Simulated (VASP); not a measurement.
Computed with LDA (Ceperley-Alder, Perdew-Zunger), VASP's LDA PAW potentials (set 64) (plane waves; VASP).

Input for VASP

### KPOINTS
```
Automatic
0
G
  9 9 9
```

**INCAR**
```
! general
SYSTEM =Mg2Ge
PREC   =Accurate
ENCUT  =500
LREAL  =.FALSE.
LASPH  =.TRUE.

! electronic loop
EDIFF  =1E-6   ! SCF stop (eV)
NELM   =100
ALGO   =Normal   ! blocked Davidson
LMAXMIX=4

! smearing
ISMEAR =1
SIGMA  =0.1   ! width (eV)

! ions
IBRION =2
NSW    =40   ! most ionic steps
ISIF   =3   ! ions, shape and volume
EDIFFG =-0.02   ! ionic stop
PSTRESS=200   ! kbar

! output
LWAVE  =.FALSE.
LCHARG =.FALSE.
```

POSCAR:
```
Mg2Ge
1
   -0.0000000000     2.9142497213     2.9142497213
    2.9142497213     0.0000000000     2.9142497213
    2.9142497213     2.9142497213     0.0000000000
Mg Ge
2 1
Direct
  0.2500000000   0.2500000000   0.2500000000
  0.7500000000   0.7500000000   0.7500000000
  0.0000000000   0.0000000000   0.0000000000
```

POTCAR, in this order: Mg Ge_d (LDA.64 set). Program: vasp_std.

The run wrote:

**OSZICAR**
```
       N       E                     dE             d eps       ncg     rms          rms(c)
DAV:   1     0.860889112014E+02    0.86089E+02   -0.92875E+03   965   0.258E+03
DAV:   2     0.451362365707E+00   -0.85638E+02   -0.82343E+02   950   0.467E+02
DAV:   3    -0.963324733281E+01   -0.10085E+02   -0.98970E+01  1125   0.100E+02
DAV:   4    -0.988022709535E+01   -0.24698E+00   -0.24692E+00  1055   0.169E+01
DAV:   5    -0.988482619770E+01   -0.45991E-02   -0.45990E-02  1125   0.251E+00    0.400E+00
DAV:   6    -0.939473518506E+01    0.49009E+00   -0.57449E-01  1090   0.458E+00    0.214E+00
DAV:   7    -0.926661773296E+01    0.12812E+00   -0.31706E-01  1135   0.390E+00    0.515E-01
DAV:   8    -0.926351385832E+01    0.31039E-02   -0.16886E-02  1090   0.214E+00    0.133E-01
DAV:   9    -0.926316976754E+01    0.34409E-03   -0.94898E-04  1165   0.583E-01    0.374E-02
DAV:  10    -0.926314654843E+01    0.23219E-04   -0.82761E-05  1015   0.106E-01    0.687E-03
DAV:  11    -0.926314753746E+01   -0.98903E-06   -0.74810E-06  1160   0.369E-02
   1 F= -.30839839E+01 E0= -.30838802E+01  d E =-.308398E+01
```

File OUTCAR:
```
------------------------ aborting loop because EDIFF is reached ----------------------------------------
  FORCE on cell =-STRESS in cart. coord.  units (eV):
  Direction    XX          YY          ZZ          XY          YZ          ZX
  --------------------------------------------------------------------------------------
  Total        6.1739227      6.1739227      6.1739227     -0.0000000      0.0000000      0.0000000
  in kB      199.8303650    199.8303650    199.8303650     -0.0000000      0.0000000      0.0000000
  external PRESSURE =      -0.1696350 kB  Pullay stress =     200.0000000 kB
  volume of cell :       49.50
      direct lattice vectors                 reciprocal lattice vectors
     0.000000000  2.914249721  2.914249721    -0.171570746  0.171570746  0.171570746
     2.914249721  0.000000000  2.914249721     0.171570746 -0.171570746  0.171570746
     2.914249721  2.914249721  0.000000000     0.171570746  0.171570746 -0.171570746
  FREE ENERGIE OF THE ION-ELECTRON SYSTEM (eV)
  ---------------------------------------------------
  free  energy   TOTEN  =        -9.2631475375 eV

  energy  without entropy=       -9.2628364851  energy(sigma->0) =       -9.26304385
  enthalpy is  TOTEN    =        -3.0839838524 eV   P V=        6.1791636851

 reached required accuracy - stopping structural energy minimisation
```
(Selected blocks of OUTCAR.)

### OUTCAR
```
 val. band max:        5.1151565488   @ k =   0.4444   0.4444   0.0000

 cond. band min:       5.1706232308   @ k =   0.0000   0.0000   0.0000


 Fermi energy:         5.1419076856

 k-point     1 :       0.0000    0.0000    0.0000
  band No.  band energies     occupation
      1     -18.6146      2.00000
      2     -18.6146      2.00000
      3     -18.6146      2.00000
      4     -18.5792      2.00000
      5     -18.5792      2.00000
      6      -5.9004      2.00000
      7       5.1706      0.53548
      8       5.1706      0.53548
      9       5.1706      0.53548
     10       7.7719      0.00000
     11       8.6537      0.00000
     12       8.6537      0.00000
     13       8.6537      0.00000

 k-point     2 :       0.1111    0.0000    0.0000
  band No.  band energies     occupation
      1     -18.6146      2.00000
      2     -18.6142      2.00000
      3     -18.6142      2.00000
      4     -18.5791      2.00000
      5     -18.5791      2.00000
      6      -5.7648      2.00000
      7       4.0108      2.00000
      8       5.0309      2.06620
      9       5.0309      2.06620
     10       8.0763      0.00000
     11       8.9204      0.00000
     12       8.9204      0.00000
     13       9.3823      0.00000

 k-point     3 :       0.2222    0.0000    0.0000
  band No.  band energies     occupation
      1     -18.6145      2.00000
      2     -18.6133      2.00000
      3     -18.6133      2.00000
      4     -18.5789      2.00000
      5     -18.5789      2.00000
      6      -5.3735      2.00000
      7       2.2207      2.00000
      8       4.7498      2.00000
      9       4.7498      2.00000
     10       7.8250      0.00000
     11       9.0842      0.00000
     12       9.0842      0.00000
     13      10.9434      0.00000

 k-point     4 :       0.3333    0.0000    0.0000
  band No.  band energies     occupation
      1     -18.6144      2.00000
      2     -18.6123      2.00000
      3     -18.6123      2.00000
...
```

The compound is Mg2Ge in the antifluorite structure. It was relaxed first under an external pressure of 20 GPa.
